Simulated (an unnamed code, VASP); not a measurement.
**InSe (In2Se2 bilayer, AB): VASP beside the unnamed code**

One calculation is typed for both programs; each brings its own data sets. How far apart do they land? Of the first pair: The structure shown is the start of the unnamed-code relaxation below; VASP solves that cell, so the two are compared at the walk's first step.

Main program and level: unnamed code; plane waves, with VASP 6.6.1 beside it; RPBE with D3(BJ).

**1. The starting structure**

The cell holds 8 atoms: 4 Se and 4 In. Cell: a = 4.134 Å, b = 4.134 Å, c = 50.572 Å, α = 90.0°, β = 90.0°, γ = 120.0°. Vacuum lies along c. The height across the vacuum is the one that the program set for its solve, not the one typed.

**2. The unnamed code: relaxation, RPBE with D3(BJ)**

The unnamed code runs on its default PAW (the set named soft_2) files.

The two programs are compared at the cell with which this relaxation starts, whose forces are those of its first step.

Contents of input.yaml:

```yaml
crystal:
  lattice:
    - [4.134, 0.0, 0.0]
    - [-2.067, 3.5801490192, 0.0]
    - [0.0, 0.0, 31.3858189283]
  atoms:
    - { symbol: Se, position: [0.3333333333, 0.6666666667, 0.2867537094] }
    - { symbol: In, position: [0.0, 0.0, 0.3234408111] }
    - { symbol: In, position: [0.0, 0.0, 0.4139275372] }
    - { symbol: Se, position: [0.3333333333, 0.6666666667, 0.4506146389] }
    - { symbol: Se, position: [0.6666666667, 0.3333333333, 0.5493853611] }
    - { symbol: In, position: [0.3333333333, 0.6666666667, 0.5860724628] }
    - { symbol: In, position: [0.3333333333, 0.6666666667, 0.6765591889] }
    - { symbol: Se, position: [0.6666666667, 0.3333333333, 0.7132462906] }
  periodic: [true, true, false]
kpoints:
  mp_grid: { grid: [12, 12, 1] }
hamiltonian:
  xc: rpbe
  dispersion: d3bj
scf:
  occupations: { method: fermi_dirac, width: 0.05 }
  convergence: { dr2_threshold: 1.0e-09 }
relax:
  f_tol: 0.004
  max_steps: 90
  cell: {}
output:
  write_potential: true
  write_density: true
  volumetric_format: npy
```

Command:

```sh
dft run input.yaml --threads 8 --pin off --max-ram 12288MiB --backend cpu --events-out ev --progress --plain --runs-dir out
```

Numbers of over 12 decimals in the logs are rounded to 6 here.

The program printed:

```text
Warning: crystal.periodic: the lattice vector that does not repeat stood 0.000° off the slab's normal, 31.386 Å along it as the deck builds it. The run solves the slab on a vector along the normal, 50.572 Å long, with every atom where it was (on the deck's vector they left 18.00 Å outside them, and the widest stretch free of ions among them is 3.10 Å). A fractional position that the run reports is one of the run's ce [...]
Warning: relax.cell: scf.convergence.dr2_threshold = 1e-9 eV is looser than the 1.46279956192e-10 eV advised for a relaxation that steers and ends on the stress (1e-10 eV for each atom of the cell: 8, times the square of relax.cell.stress_2d_tol = 0.05 N/m over 23.4 Å (the atoms' height at the walk's start and 5 Å past either face), 2.138e-2 GPa, over a crystal's default 0.05). What an SCF threshold leaves in a stress goes as its square root, and in the free energy as the threshold itself, and one threshold admits the most on a small cell: [figures from the program's tests cut] Set scf.convergence.dr2_threshold to 1.46279956192e-10 eV or tighter. [rest of the remark cut]
crystal.periodic: the lattice vector that does not repeat stood 0.000° off the slab's normal, 31.386 Å along it as the deck builds it. The run solves the slab on a vector along the normal, 50.572 Å long, with every atom where it was (on the deck's vector they left 18.00 Å outside them, and the widest stretch free of ions among them is 3.10 Å). A fractional position that the run reports is one of the run's cell, which [...]
Engine: dft, aarch64-unknown-linux-gnu
Pseudopotentials: kind: paw
Pseudopotential: Se, paw, valence charge 16, recommended cutoff 420 eV (normal), Se.paw
[...]
Basis set: ecut = 420 eV, 12085 PW (Γ), exchange–correlation on 54×54×720 points (8 copies of the dense FFT grid, shifted against one another)
Initial wavefunctions: pseudopotential atomic-orbital guess (no wavefunctions were taken with the density)
iter 1 solved again at ethr=3.32e-7 eV; its pass at ethr=3.10e-3 eV (dr2=3.85e-4 eV) is discarded
SCF iter   1: F=—  HF=-44340.867907 eV  |F-HF|=—  |Δ(HF+E_count)|=         —  Δρ=1.50e-4  dr2=2.26e-5  ethr=3.32e-7  ⟨swp⟩=5.1  Hψ=12026  notcnv=0
preconditioner: auto → Resta (q_TF=auto, 2.067 Å⁻¹)  ε∞=1.8  [insulator: Δε(μ)=1.521 eV  Ē_g=14.321 eV  σ=0.050 eV  W_gap=1.00  n_scr=98 (ndim 8)  ℏωp=13.1 eV  f_vac=0.671  D(μ)=0.00/eV (n_scr^D=0)  ε∞_Penn≈1.8  vacuum switching on, ρ_ref=1.5e-2 e/Å³]
SCF iter   2: F=—  HF=-44340.867918 eV  |F-HF|=—  |Δ(HF+E_count)|=   1.10e-5  Δρ=7.12e-5  dr2=5.07e-6  ethr=1.95e-8  ⟨swp⟩=3.6  Hψ=3332  notcnv=0
SCF iter   3: F=—  HF=-44340.867960 eV  |F-HF|=—  |Δ(HF+E_count)|=   4.12e-5  Δρ=1.49e-5  dr2=3.89e-7  ethr=4.37e-9  ⟨swp⟩=2.0  Hψ=2052  notcnv=0
SCF iter   4: F=—  HF=-44340.867960 eV  |F-HF|=—  |Δ(HF+E_count)|=   8.11e-7  Δρ=4.34e-6  dr2=2.85e-6  ethr=3.35e-10  ⟨swp⟩=3.7  Hψ=2966  notcnv=0
SCF iter   5: F=—  HF=-44340.867960 eV  |F-HF|=—  |Δ(HF+E_count)|=   2.39e-7  Δρ=1.13e-6  dr2=7.95e-8  ethr=3.35e-10  ⟨swp⟩=2.3  Hψ=1726  notcnv=0
SCF iter   6: F=—  HF=-44340.867960 eV  |F-HF|=—  |Δ(HF+E_count)|=   1.68e-9  Δρ=8.29e-7  dr2=3.41e-8  ethr=6.86e-11  ⟨swp⟩=2.5  Hψ=1797  notcnv=0
SCF iter   7: F=—  HF=-44340.867960 eV  |F-HF|=—  |Δ(HF+E_count)|=  2.55e-10  Δρ=4.31e-7  dr2=3.62e-9  ethr=2.94e-11  ⟨swp⟩=1.7  Hψ=1416  notcnv=0
SCF iter   8: F=-44340.867960 eV  HF=-44340.867960 eV  |F-HF|=2.84e-10  |Δ(HF+E_count)|=  4.22e-10  Δρ=1.92e-7  dr2=2.86e-10  ethr=1.00e-12  ⟨swp⟩=14.4  Hψ=9861  notcnv=0
SCF 9 converged in 8 iterations: F = -44340.867960 eV  dr2 = 2.86e-10
relax step   9: F+E_penalty+E_count = -44340.86796007 eV  Δ(F+E_penalty+E_count) = +7.458e-3 eV  max|allowed force component| = 7.943e-4 eV/Å  Δτ_max = 0.0000 Å  P = -0.046 N/m  Ω = 613.872 Å³  fix = [c, alpha, beta]  reactions: c -0.000 N/m  stress off target by 4.62e-2 N/m on what of the cell is left free  SCF on the basis re-selected at this cell (its energy is not comparable with the rows above)  (8 SCF iters)
basis re-selected at this cell: Δ(F+E_penalty+E_count) = +7.458e-3 eV, ΔP = -0.045 N/m vs the last step (what re-selecting the basis moved, of the pressure what is left beyond the Pulay correction that the steps carried, after the strain that the cell walked since its last selection, with what the two solves' SCF thresholds leave and, on support functions, any second-order correction that the steps lacked; it is no measure of the basis error at this ecutwfc). The dense FFT grid was sized anew with the basis: this SCF ran on 27×27×360 points, the steps before it on 30×30×360, so part of this shift can come from that change (see relax.cell in the input reference). [rest of the remark cut]
SCF converged after 8 iterations
Free energy (F): -44340.867960 eV
Harris-Foulkes:  -44340.867960 eV  (|F-HF|=2.84e-10)
Internal energy: -44340.867960 eV  (E = F + TS)
E sigma→0 (E₀):  -44340.867960 eV
Entropy (-TS):   -0.000000 eV (-0.000 meV/atom)
Fermi energy:    -4.642023 eV
--- Per-component energies (eV) ---
  E_band       = -3264.548193
  E_kinetic    = 1458.209662
  E_local      = -759290.083006  (includes V_loc(G=0)·N_el)
  E_nonlocal   = -922.064152
  E_hartree    = 378306.898983
  E_xc         = -1286.010670
  E_vxc        = -795.330848  (∫ρ·V_xc dr)
  E_paw        = -24319.563147  (= ΣΔE_a)
  E_vpaw       = -329.080999  (= ΣTr[D̂ρ^β])
  E_aug_tail   = -0.002235  (compensation charges beyond the density's cutoff)
  E_ewald      = 361725.493694
  E_disp       = -12.918118  (pairwise vdW)
  E_core_change = -0.828972  (= ΣΔE_core)
  E_smearing   = -0.000000  (= −TS)
  E_closure    = -0.000000  (closes the sum)
  Σ components = -44340.867960   (vs F -44340.867960, Δ=0.00e0)
--- Forces (eV/Å), atoms counted from 1 ---
  atom   1  Se     0.00000000     0.00000000    -0.00079431
  atom   2  In     0.00000000    -0.00000000     0.00041511
  atom   3  In     0.00000000    -0.00000000    -0.00066937
  atom   4  Se     0.00000000     0.00000000     0.00066532
  atom   5  Se     0.00000000     0.00000000    -0.00064454
  atom   6  In     0.00000000    -0.00000000     0.00067815
  atom   7  In     0.00000000    -0.00000000    -0.00044490
  atom   8  Se     0.00000000     0.00000000     0.00079414
  max |Σ_I F_I| component: 3.89e-7 eV/Å
--- 2D stress c σ (N/m, compression-positive) ---
       -0.046231      -0.000000      -0.000000
       -0.000000      -0.046231      -0.000000
       -0.000000      -0.000000      -0.000000
  P = ½ c Tr σ = -0.0462 N/m
--- Band table (eV; the first three rows and the last of 19) ---
  k-point 0: bands = ["-52.5913", "-52.5883", "-52.5883", "-52.5688", "-52.5688", "-52.5326", "-52.5308", "-52.5308", "-52.5153", "-52.5153", "-52.3792", "-52.3792", "-52.3779", "-52.3695", "-52.3695", "-52.3127", "-52.3127", "-52.3117", "-52.3024", "-52.3024", "-20.0858", "-20.0160", "-19.8543", "-19.8543", "-19.7855", "-19.7855", "-19.7565", "-19.7565", "-19.7178", "-19.7178", "-19.6880", "-19.6880", "-19.6543", "- [...]
  k-point 1: bands = ["-52.5913", "-52.5884", "-52.5883", "-52.5688", "-52.5687", "-52.5326", "-52.5308", "-52.5308", "-52.5153", "-52.5152", "-52.3792", "-52.3792", "-52.3779", "-52.3695", "-52.3695", "-52.3127", "-52.3127", "-52.3117", "-52.3024", "-52.3024", "-20.0834", "-20.0146", "-19.9388", "-19.8522", "-19.8517", "-19.7887", "-19.7832", "-19.7505", "-19.7391", "-19.7221", "-19.7100", "-19.6821", "-19.6698", "- [...]
  k-point 2: bands = ["-52.5912", "-52.5884", "-52.5883", "-52.5688", "-52.5686", "-52.5325", "-52.5309", "-52.5308", "-52.5152", "-52.5151", "-52.3792", "-52.3791", "-52.3778", "-52.3695", "-52.3693", "-52.3127", "-52.3127", "-52.3116", "-52.3024", "-52.3022", "-20.0939", "-20.0562", "-20.0085", "-19.9418", "-19.8813", "-19.8489", "-19.8157", "-19.7796", "-19.7523", "-19.7321", "-19.6879", "-19.6834", "-19.6639", "- [...]
  k-point 18: bands = ["-52.5909", "-52.5885", "-52.5884", "-52.5683", "-52.5683", "-52.5321", "-52.5310", "-52.5309", "-52.5148", "-52.5148", "-52.3793", "-52.3792", "-52.3774", "-52.3691", "-52.3691", "-52.3128", "-52.3128", "-52.3113", "-52.3020", "-52.3020", "-20.2931", "-20.2314", "-20.1331", "-20.0664", "-20.0126", "-19.9424", "-19.9026", "-19.8331", "-19.7340", "-19.6912", "-19.6650", "-19.6352", "-19.6229", " [...]
  the weakly bound empty levels are not read free of the cell's end (no_gap_told)
--- Relaxed structure (8 steps of the walk, 8 accepted, 1 SCFs on fresh bases) ---
  F+E_penalty+E_count = -44340.86796007 eV   max|allowed force component| = 7.943e-4 eV/Å   (the final SCF, on the basis selected at the relaxed cell)
  cell:  # Å, volume = 613.8722 Å³
    - [3.743865, 0.0, 0]
    - [-1.871932, 3.242282, 0]
    - [0, 0, 50.571638]
  atoms:
    - { symbol: Se, position: [0.333333, 0.666667, 0.178550] }
    - { symbol: In, position: [1.850371707762447e-17, 4.62592926916378e-17, 0.206376] }
    - { symbol: In, position: [1.850371707762447e-17, 4.62592926916378e-17, 0.259780] }
    - { symbol: Se, position: [0.333333, 0.666667, 0.287527] }
    - { symbol: Se, position: [0.666667, 0.333333, 0.333004] }
    - { symbol: In, position: [0.333333, 0.666667, 0.360860] }
    - { symbol: In, position: [0.333333, 0.666667, 0.414280] }
    - { symbol: Se, position: [0.666667, 0.333333, 0.442107] }
```

Run time: 2.4 min. Hardware: 8 threads of Arm Neoverse V2, shared host.

In the SCF lines HF is the Harris–Foulkes energy and dr2 the Hartree energy of the density residual, in eV; the loop may stop once dr2 is under the threshold and the program's other checks hold. Hψ counts applications of the Hamiltonian.

(Continued in part 2 of 2.)

[Lines on the potential files, build, host, timing and source positions are cut from VASP's logs without a mark.]

[Logs are printed without paths, hosts, clocks, repeated set-up lines and the standing remarks that a program may print on its own settings, such as how far it seeks lower states.]

[Hosts, paths, dates, database ids (printed as entryN), source tags and the programs' standing remarks are cut or masked in the printed files.]

[VASP runs that did not converge can be left out without a line of their own.]
